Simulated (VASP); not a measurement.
Data:

```xyz
2
Lattice="0.0000 2.9399 2.9399 2.9399 0.0000 2.9399 2.9399 2.9399 0.0000" Properties=species:S:1:pos:R:3 pbc="T T T"
Eu     0.0000     0.0000     0.0000
S      2.9399     2.9399     2.9399
```

The numbers are results of optB86b-vdW, VASP's PBE PAW potentials (set 64) (plane waves; VASP 6.6.1), not measurements. Numerical set-up: 520 eV cut-off, 8×8×8 Γ-centred mesh, Gaussian smearing of 0.050 eV, potentials Eu_2 S.

The 4f electrons are frozen in the core of the lanthanide potential, so 4f levels, which can set the real gap, and their magnetism are missing.

Task: Give the stress tensor in GPa (positive for a compressed cell).

Result: 
```
-1.76   0.00   0.00
 0.00  -1.76   0.00
 0.00   0.00  -1.76
```
The pressure is its mean diagonal, -1.76 GPa.

The compound is EuS in the rock salt structure. This cell is one point of a volume scan, at 1.03 of the reference volume.
